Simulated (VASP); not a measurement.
LuAgO2: single point with r2SCAN

The system is LuAgO2.

```
Ag Lu O
1.0
     1.69977    0.98136    6.23342
    -1.69977    0.98136    6.23342
     0.00000   -1.96272    6.23342
Ag Lu O
1 1 2
Direct
  0.00000 0.00000 0.00000
  0.50000 0.50000 0.50000
  0.11059 0.11059 0.11059
  0.88941 0.88941 0.88941
```

The cell was built by a generator and needn't be a form met in nature.

```json
{
  "Program": "VASP 6.6.1",
  "Task": "single point",
  "Functional": "r2SCAN",
  "Potentials or basis": "VASP PAW PBE potentials, release 64 (Ag, Lu, O)",
  "Cutoff": "520 eV",
  "k mesh": "8 × 8 × 8",
  "Occupations": "gaussian, width 0.01 eV",
  "Spin": "no spin polarisation",
  "Dipole correction": "no",
  "Further INCAR settings": "ALGO = Normal; EDIFF = 1e-06; NBANDS = 32"
}
```

```json
{
  "Pressure": "0.9 GPa",
  "Largest force": "0.123 eV/Å",
  "Band gap on the k mesh": "2.48 eV, indirect (least direct gap 3.28 eV)"
}
```

Forces on the atoms (eV/Å):
```
Ag   0.000  0.000  0.000
Lu   0.000  0.000  0.000
O    0.000  0.000 -0.123
O    0.000  0.000  0.123
```

Stress tensor (GPa, compression positive):
```
1.06 0.00 0.00
0.00 1.06 0.00
0.00 0.00 0.45
```

Levels at points of the mesh, in eV from the valence-band top:
| k point | band 20 | band 21 | band 22 | band 23 | band 24 | band 25 | band 26 | band 27 | band 28 | band 29 |
| --- | --- | --- | --- | --- | --- | --- | --- | --- | --- | --- |
| (0.00, 0.00, 0.00) | -1.81 | -1.81 | -1.33 | -0.81 | -0.81 | 2.48 | 6.66 | 6.66 | 6.89 | 6.93 |
| (0.50, 0.00, 0.00) | -2.19 | -2.12 | -0.91 | -0.69 | 0.00 | 3.46 | 5.51 | 6.37 | 8.06 | 8.75 |
| (0.50, 0.50, 0.00) | -1.93 | -1.48 | -1.42 | -1.34 | -0.31 | 3.96 | 5.48 | 6.32 | 7.20 | 8.82 |
| (0.50, 0.50, 0.50) | -2.23 | -2.16 | -1.85 | -0.24 | -0.24 | 4.01 | 4.54 | 6.61 | 6.61 | 8.03 |

Run time: 88 min on 1 thread of AMD EPYC 7R43 64-Core Processor (Zen 3) (shared host), peak memory 0.44 GiB.

Caveat: the PAW data sets were made with another functional, which shifts forces and pressure a little; spin-orbit coupling is left out, which moves the levels of the heavy elements. A k mesh can miss the band edges.
